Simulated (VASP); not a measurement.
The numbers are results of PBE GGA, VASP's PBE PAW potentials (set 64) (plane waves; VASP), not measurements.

A VASP calculation is set up with these files.

File KPOINTS:
```
Automatic mesh
0
Gamma
8 8 8
0 0 0
```

POSCAR:
```
HgSe
1
    0.0000000000     3.1675400000     3.1675400000
    3.1675400000     0.0000000000     3.1675400000
    3.1675400000     3.1675400000     0.0000000000
Hg Se
1 1
Direct
  0.0000000000   0.0000000000   0.0000000000
  0.7500000000   0.7500000000   0.7500000000
```

### INCAR
```
NELM = 100
LMAXMIX = 6   ! l cut-off of mixed one-centre charges
LASPH = .TRUE.
IBRION = 2   ! conjugate gradients
GGA = PE   ! PBE
EDIFFG = -0.01   ! ionic stop
SIGMA = 0.272   ! width (eV)
ENCUT = 210   ! plane-wave cut-off (eV)
EDIFF = 1E-03   ! SCF stop (eV)
LWAVE = .FALSE.
SYSTEM = HgSe
LREAL = .FALSE.
NSW = 50   ! most ionic steps
ALGO = Normal   ! blocked Davidson
LCHARG = .FALSE.
PREC = Accurate
ISIF = 3
ISMEAR = 0   ! Gaussian
```

POTCAR, in this order: Hg Se (PBE.64 set). Program: vasp_std.

Output of the run:

File OSZICAR:
```
       N       E                     dE             d eps       ncg     rms          rms(c)
DAV:   1     0.548811258761E+02    0.54881E+02   -0.52851E+03   807   0.578E+02
DAV:   2    -0.255411038180E+01   -0.57435E+02   -0.54935E+02   909   0.174E+02
DAV:   3    -0.434931789790E+01   -0.17952E+01   -0.17913E+01   854   0.302E+01
DAV:   4    -0.435764919445E+01   -0.83313E-02   -0.83301E-02   869   0.218E+00
DAV:   5    -0.435769405312E+01   -0.44859E-04   -0.44858E-04   610   0.152E-01    0.531E+00
DAV:   6    -0.404382794875E+01    0.31387E+00   -0.69899E-01   901   0.113E+01    0.402E+00
DAV:   7    -0.403949006290E+01    0.43379E-02   -0.11339E-01   799   0.250E+00    0.203E+00
DAV:   8    -0.403906513731E+01    0.42493E-03   -0.10378E-02   779   0.118E+00    0.151E-01
DAV:   9    -0.403888213995E+01    0.18300E-03   -0.15073E-03   470   0.528E-01
   1 F= -.40388821E+01 E0= -.40374697E+01  d E =-.403888E+01
       N       E                     dE             d eps       ncg     rms          rms(c)
DAV:   1    -0.100436529783E+02   -0.60046E+01   -0.11351E+02   789   0.120E+02    0.163E+01
DAV:   2    -0.437065917132E+01    0.56730E+01   -0.17945E+01   774   0.572E+01    0.419E+00
DAV:   3    -0.402914109697E+01    0.34152E+00   -0.10994E+00   799   0.850E+00    0.316E+00
DAV:   4    -0.398811826176E+01    0.41023E-01   -0.93111E-02   789   0.180E+00    0.159E+00
DAV:   5    -0.398673560244E+01    0.13827E-02   -0.68601E-03   859   0.108E+00    0.728E-01
DAV:   6    -0.398719191508E+01   -0.45631E-03   -0.31871E-03   864   0.521E-01
   2 F= -.39871919E+01 E0= -.39863517E+01  d E =0.516902E-01
       N       E                     dE             d eps       ncg     rms          rms(c)
DAV:   1    -0.573795856410E+01   -0.17512E+01   -0.34501E+01   759   0.721E+01    0.101E+01
DAV:   2    -0.437214405240E+01    0.13658E+01   -0.26954E+00   769   0.217E+01    0.439E+00
DAV:   3    -0.417682511138E+01    0.19532E+00   -0.42913E-01   794   0.690E+00    0.414E+00
DAV:   4    -0.414792378792E+01    0.28901E-01   -0.41106E-02   789   0.145E+00    0.926E-01
DAV:   5    -0.414556420387E+01    0.23596E-02   -0.53499E-03   774   0.967E-01    0.207E-01
DAV:   6    -0.414562612411E+01   -0.61920E-04   -0.79891E-04   402   0.258E-01
   3 F= -.41456261E+01 E0= -.41445548E+01  d E =-.106744E+00
```

**OUTCAR**
```
------------------------ aborting loop because EDIFF is reached ----------------------------------------
  FORCE on cell =-STRESS in cart. coord.  units (eV):
  Direction    XX          YY          ZZ          XY          YZ          ZX
  --------------------------------------------------------------------------------------
  Total       -0.0175655     -0.0175655     -0.0175655      0.0000000      0.0000000      0.0000000
  in kB       -0.4815105     -0.4815105     -0.4815105      0.0000000      0.0000000      0.0000000
  external PRESSURE =      -0.4815105 kB  Pullay stress =       0.0000000 kB
  volume of cell :       58.45
      direct lattice vectors                 reciprocal lattice vectors
     0.000000000  3.080194972  3.080194972    -0.162327387  0.162327387  0.162327387
     3.080194972  0.000000000  3.080194972     0.162327387 -0.162327387  0.162327387
     3.080194972  3.080194972  0.000000000     0.162327387  0.162327387 -0.162327387
  FREE ENERGIE OF THE ION-ELECTRON SYSTEM (eV)
  ---------------------------------------------------
  free  energy   TOTEN  =        -4.1456261241 eV

  energy  without entropy=       -4.1434835610  energy(sigma->0) =       -4.14455484

 reached required accuracy - stopping structural energy minimisation
```
(Selected blocks of OUTCAR.)

File CONTCAR:
```
HgSe
   1.00000000000000
     0.0000000000000000    3.0801949719423778    3.0801949719423778
     3.0801949719423778    0.0000000000000000    3.0801949719423778
     3.0801949719423778    3.0801949719423778    0.0000000000000000
  Hg              Se
     1     1
Direct
     0.0000000000000000    0.0000000000000000    0.0000000000000000
     0.7500000000000000    0.7500000000000000    0.7500000000000000
```

At this cut-off the stress carries a Pulay error, which pulls relaxed volumes low.  Energy and stress use the plane-wave basis of the starting cell.

The structure comes from a computed database's HgSe entry; how it stands against other phases isn't given here. This run relaxes it. Symmetry was kept, so distortions that lower it aren't found. The run is one of a series of settings (EDIFF = 1E-03, EDIFFG = -0.01, ENCUT = 210, IBRION = 2, ISIF = 3, NSW = 50, SIGMA = 0.272, KPOINTS 8×8×8 Γ-centred mesh against the base run), some of them coarse on purpose.
